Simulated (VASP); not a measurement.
Method: PBEsol GGA, VASP's PBE PAW potentials (set 64) (plane waves; VASP 6.6.1).

VASP input:

**INCAR**
```
! general
SYSTEM =HfO2
PREC   =Accurate
ENCUT  =650   ! plane-wave cut-off (eV)
LREAL  =.False.   ! projection in real space or not
LASPH  =.True.   ! aspherical one-centre terms

! electronic loop
EDIFF  =1E-7
NELM   =100   ! most electronic steps
ALGO   =Normal   ! blocked Davidson
LMAXMIX=6   ! l cut-off of mixed one-centre charges

! smearing
ISMEAR =0   ! Gaussian
SIGMA  =0.05

! functional
GGA    =PS

! ions
IBRION =6
NSW    =1
ISIF   =3   ! ions, shape and volume
POTIM  =0.015   ! step
NFREE  =2

! output
LWAVE  =.False.
LCHARG =.False.
```

File KPOINTS:
```
Automatic mesh
0
Gamma
7 7 7
0 0 0
```

POSCAR:
```
HfO2
1
    0.0000000000     2.5104630632     2.5104630632
    2.5104630632     0.0000000000     2.5104630632
    2.5104630632     2.5104630632     0.0000000000
Hf O
1 2
Direct
  0.0000000000   0.0000000000   0.0000000000
  0.2500000000   0.2500000000   0.2500000000
  0.7500000000   0.7500000000   0.7500000000
```

POTCAR, in this order: Hf_pv O (PBE.64 set). Program: vasp_std.

The resulting files:

**OSZICAR**
```
...
DAV:   5    -0.316429796722E+02    0.23811E-04   -0.78791E-05  4162   0.853E-02    0.699E-02
DAV:   6    -0.316429738964E+02    0.57758E-05   -0.35069E-05  3826   0.544E-02    0.842E-03
DAV:   7    -0.316429736228E+02    0.27355E-06   -0.27699E-06  3896   0.157E-02    0.422E-03
DAV:   8    -0.316429735923E+02    0.30486E-07   -0.40775E-07  3238   0.541E-03
   9 F= -.31642974E+02 E0= -.31642974E+02  d E =-.792242E-20
       N       E                     dE             d eps       ncg     rms          rms(c)
DAV:   1    -0.316598367289E+02   -0.16863E-01   -0.17951E+00  3378   0.117E+01    0.187E+00
DAV:   2    -0.316467339496E+02    0.13103E-01   -0.34480E-02  4344   0.167E+00    0.967E-01
DAV:   3    -0.316414393751E+02    0.52946E-02   -0.15268E-02  4274   0.115E+00    0.129E-01
DAV:   4    -0.316422606426E+02   -0.82127E-03   -0.17565E-03  3987   0.378E-01    0.103E-01
DAV:   5    -0.316425960922E+02   -0.33545E-03   -0.11057E-04  4253   0.103E-01    0.409E-02
DAV:   6    -0.316428902346E+02   -0.29414E-03   -0.34326E-05  4113   0.553E-02    0.946E-03
DAV:   7    -0.316429555820E+02   -0.65347E-04   -0.41590E-06  3959   0.185E-02    0.144E-03
DAV:   8    -0.316429650836E+02   -0.95015E-05   -0.17687E-07  2608   0.381E-03    0.690E-04
DAV:   9    -0.316429715406E+02   -0.64571E-05   -0.20452E-08  1962   0.135E-03    0.437E-04
DAV:  10    -0.316429733998E+02   -0.18592E-05   -0.56824E-09  1892   0.635E-04    0.109E-04
DAV:  11    -0.316429736594E+02   -0.25953E-06   -0.91216E-10  1745   0.244E-04    0.307E-05
DAV:  12    -0.316429737284E+02   -0.68981E-07   -0.21741E-10  1717   0.102E-04
  10 F= -.31642974E+02 E0= -.31642974E+02  d E =-.806164E-20
       N       E                     dE             d eps       ncg     rms          rms(c)
DAV:   1    -0.316979154350E+02   -0.54942E-01   -0.20769E+00  3224   0.127E+01    0.275E+00
DAV:   2    -0.316597046616E+02    0.38211E-01   -0.56810E-02  4330   0.216E+00    0.144E+00
DAV:   3    -0.316428362660E+02    0.16868E-01   -0.35024E-02  4253   0.174E+00    0.100E-01
DAV:   4    -0.316430034426E+02   -0.16718E-03   -0.31291E-03  3252   0.488E-01    0.134E-01
DAV:   5    -0.316429791844E+02    0.24258E-04   -0.80591E-05  4183   0.868E-02    0.678E-02
DAV:   6    -0.316429737900E+02    0.53944E-05   -0.34912E-05  3910   0.539E-02    0.815E-03
DAV:   7    -0.316429735855E+02    0.20447E-06   -0.23383E-06  3672   0.146E-02    0.392E-03
DAV:   8    -0.316429735807E+02    0.48285E-08   -0.27221E-07  3455   0.436E-03
  11 F= -.31642974E+02 E0= -.31642974E+02  d E =-.736882E-12
       N       E                     dE             d eps       ncg     rms          rms(c)
DAV:   1    -0.316708218425E+02   -0.27848E-01   -0.17080E+00  3567   0.112E+01    0.186E+00
DAV:   2    -0.316538449746E+02    0.16977E-01   -0.33131E-02  4260   0.164E+00    0.976E-01
DAV:   3    -0.316434144140E+02    0.10431E-01   -0.15813E-02  4267   0.119E+00    0.122E-01
DAV:   4    -0.316431324526E+02    0.28196E-03   -0.18169E-03  3840   0.383E-01    0.108E-01
DAV:   5    -0.316430271806E+02    0.10527E-03   -0.12560E-04  4225   0.109E-01    0.365E-02
DAV:   6    -0.316429860435E+02    0.41137E-04   -0.31482E-05  4148   0.525E-02    0.116E-02
DAV:   7    -0.316429760890E+02    0.99545E-05   -0.33132E-06  4057   0.164E-02    0.913E-04
DAV:   8    -0.316429745865E+02    0.15025E-05   -0.13318E-07  2475   0.343E-03    0.911E-04
DAV:   9    -0.316429739109E+02    0.67557E-06   -0.15761E-08  1934   0.121E-03    0.102E-04
DAV:  10    -0.316429737100E+02    0.20092E-06   -0.36494E-09  1745   0.526E-04    0.400E-05
DAV:  11    -0.316429737115E+02   -0.15082E-08   -0.68547E-10  1829   0.209E-04
  12 F= -.31642974E+02 E0= -.31642974E+02  d E =-.805843E-20
       N       E                     dE             d eps       ncg     rms          rms(c)
DAV:   1    -0.316978103592E+02   -0.54837E-01   -0.21265E+00  3161   0.129E+01    0.276E+00
DAV:   2    -0.316597012226E+02    0.38109E-01   -0.57796E-02  4330   0.218E+00    0.144E+00
DAV:   3    -0.316428364612E+02    0.16865E-01   -0.34947E-02  4232   0.174E+00    0.100E-01
DAV:   4    -0.316430037281E+02   -0.16727E-03   -0.31619E-03  3350   0.490E-01    0.136E-01
DAV:   5    -0.316429801728E+02    0.23555E-04   -0.74691E-05  4099   0.835E-02    0.742E-02
DAV:   6    -0.316429737597E+02    0.64131E-05   -0.36826E-05  3903   0.561E-02    0.773E-03
DAV:   7    -0.316429736094E+02    0.15035E-06   -0.32351E-06  3840   0.165E-02    0.440E-03
DAV:   8    -0.316429735861E+02    0.23269E-07   -0.36688E-07  3406   0.511E-03
  13 F= -.31642974E+02 E0= -.31642974E+02  d E =-.737900E-12
       N       E                     dE             d eps       ncg     rms          rms(c)
DAV:   1    -0.316515827578E+02   -0.86091E-02   -0.15417E+00  1221   0.116E+01    0.147E+00
DAV:   2    -0.316487275273E+02    0.28552E-02   -0.54210E-02  1746   0.199E+00    0.818E-01
DAV:   3    -0.316445868980E+02    0.41406E-02   -0.57277E-03  1627   0.733E-01    0.205E-01
DAV:   4    -0.316445260122E+02    0.60886E-04   -0.15953E-03  1711   0.376E-01    0.442E-02
DAV:   5    -0.316446086606E+02   -0.82648E-04   -0.12275E-04  1606   0.104E-01    0.101E-02
DAV:   6    -0.316446211856E+02   -0.12525E-04   -0.33444E-06  1599   0.180E-02    0.345E-03
DAV:   7    -0.316446327943E+02   -0.11609E-04   -0.99104E-07  1627   0.933E-03    0.827E-04
DAV:   8    -0.316446341787E+02   -0.13844E-05   -0.13496E-07  1000   0.325E-03    0.402E-04
DAV:   9    -0.316446342796E+02   -0.10093E-06   -0.77155E-09   768   0.816E-04    0.971E-05
DAV:  10    -0.316446342797E+02   -0.15098E-09   -0.15149E-09   789   0.329E-04
  14 F= -.31644634E+02 E0= -.31644634E+02  d E =-.955622E-12
       N       E                     dE             d eps       ncg     rms          rms(c)
DAV:   1    -0.316373854142E+02    0.72489E-02   -0.21831E+00  1200   0.125E+01    0.171E+00
DAV:   2    -0.316445527622E+02   -0.71673E-02   -0.77242E-02  1522   0.218E+00    0.888E-01
DAV:   3    -0.316446215855E+02   -0.68823E-04   -0.47957E-04  1480   0.206E-01    0.330E-01
DAV:   4    -0.316446337813E+02   -0.12196E-04   -0.27291E-05  1501   0.533E-02    0.203E-02
DAV:   5    -0.316446341907E+02   -0.40933E-06   -0.65166E-07  1529   0.824E-03    0.114E-02
DAV:   6    -0.316446342765E+02   -0.85799E-07   -0.26891E-07  1514   0.503E-03
  15 F= -.31644634E+02 E0= -.31644634E+02  d E =-.956201E-12
       N       E                     dE             d eps       ncg     rms          rms(c)
DAV:   1    -0.316399207266E+02    0.47135E-02   -0.19584E+00  1920   0.133E+01    0.510E-01
DAV:   2    -0.316441790905E+02   -0.42584E-02   -0.47697E-02  2669   0.201E+00    0.414E-01
DAV:   3    -0.316440199850E+02    0.15911E-03   -0.43682E-04  2165   0.234E-01    0.226E-01
DAV:   4    -0.316440000223E+02    0.19963E-04   -0.23889E-04  2725   0.147E-01    0.248E-02
DAV:   5    -0.316439996639E+02    0.35845E-06   -0.32454E-05  2109   0.491E-02    0.100E-02
DAV:   6    -0.316439991903E+02    0.47360E-06   -0.16243E-06  2753   0.117E-02    0.517E-03
DAV:   7    -0.316439991723E+02    0.18004E-07   -0.35445E-07  2074   0.538E-03
  16 F= -.31643999E+02 E0= -.31643999E+02  d E =-.194129E-10
       N       E                     dE             d eps       ncg     rms          rms(c)
DAV:   1    -0.316431714569E+02    0.82773E-03   -0.34011E+00  1955   0.144E+01    0.106E+00
DAV:   2    -0.316446749522E+02   -0.15035E-02   -0.31217E-02  2718   0.145E+00    0.825E-01
DAV:   3    -0.316440175264E+02    0.65743E-03   -0.14176E-03  2263   0.372E-01    0.331E-01
DAV:   4    -0.316440021153E+02    0.15411E-04   -0.41847E-04  2669   0.180E-01    0.543E-02
DAV:   5    -0.316440004315E+02    0.16838E-05   -0.27411E-05  2193   0.463E-02    0.203E-02
DAV:   6    -0.316439991807E+02    0.12508E-05   -0.46315E-06  2571   0.205E-02    0.864E-03
DAV:   7    -0.316439991573E+02    0.23357E-07   -0.95343E-07  2144   0.864E-03
  17 F= -.31643999E+02 E0= -.31643999E+02  d E =-.553624E-12
```

### OUTCAR
```
------------------------ aborting loop because EDIFF is reached ----------------------------------------
  FORCE on cell =-STRESS in cart. coord.  units (eV):
  Direction    XX          YY          ZZ          XY          YZ          ZX
  --------------------------------------------------------------------------------------
  Total       -0.0765697     -0.0807716     -0.0807716      0.0000000      0.1215575      0.0000000
  in kB       -3.8768256     -4.0895732     -4.0895732      0.0000000      6.1546125      0.0000000
  external PRESSURE =      -4.0186573 kB  Pullay stress =       0.0000000 kB
  volume of cell :       31.64
      direct lattice vectors                 reciprocal lattice vectors
     0.000000000  2.510463063  2.510463063    -0.199166444  0.199166444  0.199166444
     2.510463063  0.000000000  2.510463063     0.199166444 -0.199166444  0.199166444
     2.510463063  2.510463063  0.000000000     0.199166444  0.199166444 -0.199166444
 POSITION                                       TOTAL-FORCE (eV/Angst)
 -----------------------------------------------------------------------------------
      0.00000      0.00000      0.00000        -0.045533      0.000000      0.000000
      1.24023      1.25523      1.25523         0.175963      0.000000      0.000000
      3.76569      3.76569      3.76569        -0.130431      0.000000      0.000000
 -----------------------------------------------------------------------------------
    total drift:                               -0.000366      0.000000      0.000000
  FREE ENERGIE OF THE ION-ELECTRON SYSTEM (eV)
  ---------------------------------------------------
  free  energy   TOTEN  =       -31.6439991573 eV

  energy  without entropy=      -31.6439991573  energy(sigma->0) =      -31.64399916

   1 f  =   17.660942 THz   110.966973 2PiTHz  589.105623 cm-1    73.039755 meV
             X         Y         Z           dx          dy          dz
      0.000000  0.000000  0.000000    -0.000000   -0.000000   -0.000000
      1.255232  1.255232  1.255232    -0.000000   -0.000000   -0.707107
      3.765695  3.765695  3.765695     0.000000    0.000000    0.707107

   2 f  =   17.660942 THz   110.966973 2PiTHz  589.105623 cm-1    73.039755 meV
             X         Y         Z           dx          dy          dz
      0.000000  0.000000  0.000000    -0.000000   -0.000000   -0.000000
      1.255232  1.255232  1.255232     0.058926    0.704647    0.000000
      3.765695  3.765695  3.765695    -0.058926   -0.704647    0.000000

   3 f  =   17.660942 THz   110.966973 2PiTHz  589.105623 cm-1    73.039755 meV
             X         Y         Z           dx          dy          dz
      0.000000  0.000000  0.000000    -0.000000   -0.000000   -0.000000
      1.255232  1.255232  1.255232     0.704647   -0.058926    0.000000
      3.765695  3.765695  3.765695    -0.704647    0.058926   -0.000000

   4 f  =    7.393704 THz    46.456015 2PiTHz  246.627433 cm-1    30.577891 meV
             X         Y         Z           dx          dy          dz
      0.000000  0.000000  0.000000    -0.003644   -0.017996    0.390040
      1.255232  1.255232  1.255232     0.006075    0.030003   -0.650253
      3.765695  3.765695  3.765695     0.006075    0.030003   -0.650253

   5 f  =    7.393704 THz    46.456015 2PiTHz  246.627433 cm-1    30.577891 meV
             X         Y         Z           dx          dy          dz
      0.000000  0.000000  0.000000    -0.145159   -0.362037   -0.018061
      1.255232  1.255232  1.255232     0.242002    0.603568    0.030110
      3.765695  3.765695  3.765695     0.242002    0.603568    0.030110

   6 f  =    7.393704 THz    46.456015 2PiTHz  246.627433 cm-1    30.577891 meV
             X         Y         Z           dx          dy          dz
      0.000000  0.000000  0.000000    -0.362469    0.145167    0.003311
      1.255232  1.255232  1.255232     0.604288   -0.242015   -0.005521
      3.765695  3.765695  3.765695     0.604288   -0.242015   -0.005521

   7 f/i=    0.004549 THz     0.028585 2PiTHz    0.151752 cm-1     0.018815 meV
             X         Y         Z           dx          dy          dz
      0.000000  0.000000  0.000000     0.005853    0.034578    0.919947
      1.255232  1.255232  1.255232     0.001755    0.010371    0.275905
      3.765695  3.765695  3.765695     0.001755    0.010371    0.275905

   8 f/i=    0.004549 THz     0.028585 2PiTHz    0.151752 cm-1     0.018815 meV
             X         Y         Z           dx          dy          dz
      0.000000  0.000000  0.000000    -0.913329    0.115583    0.001467
      1.255232  1.255232  1.255232    -0.273920    0.034665    0.000440
      3.765695  3.765695  3.765695    -0.273920    0.034665    0.000440

   9 f/i=    0.004549 THz     0.028585 2PiTHz    0.151752 cm-1     0.018815 meV
             X         Y         Z           dx          dy          dz
      0.000000  0.000000  0.000000    -0.115444   -0.912676    0.035040
      1.255232  1.255232  1.255232    -0.034623   -0.273724    0.010509
      3.765695  3.765695  3.765695    -0.034623   -0.273724    0.010509

 ELASTIC MODULI CONTR FROM IONIC RELAXATION (kBar)
 Direction    XX          YY          ZZ          XY          YZ          ZX
 --------------------------------------------------------------------------------
 XX          -0.0000     -0.0000     -0.0000      0.0000     -0.0000      0.0000
 YY          -0.0000     -0.0000     -0.0000      0.0000      0.0000     -0.0000
 ZZ          -0.0000     -0.0000     -0.0000     -0.0000      0.0000      0.0000
 XY           0.0000      0.0000     -0.0000   -325.0326     -0.0000      0.0000
 YZ          -0.0000      0.0000      0.0000     -0.0000   -325.0326      0.0000
 ZX           0.0000     -0.0000      0.0000      0.0000      0.0000   -325.0326
 --------------------------------------------------------------------------------

 TOTAL ELASTIC MODULI (kBar)
 Direction    XX          YY          ZZ          XY          YZ          ZX
 --------------------------------------------------------------------------------
 XX        5954.1007   1091.8141   1091.8141      0.0000      0.0000      0.0000
 YY        1091.8141   5954.1007   1091.8141      0.0000     -0.0000      0.0000
 ZZ        1091.8141   1091.8141   5954.1007      0.0000     -0.0000      0.0000
 XY           0.0000      0.0000      0.0000    733.4658     -0.0000      0.0000
 YZ           0.0000     -0.0000     -0.0000     -0.0000    733.4658      0.0000
 ZX           0.0000      0.0000      0.0000      0.0000      0.0000    733.4658
 --------------------------------------------------------------------------------
```
(Selected blocks of OUTCAR.)

The compound is HfO2 in the fluorite structure, the high-temperature cubic form, which is unstable at 0 K; the monoclinic form is the stable one. It was relaxed first.
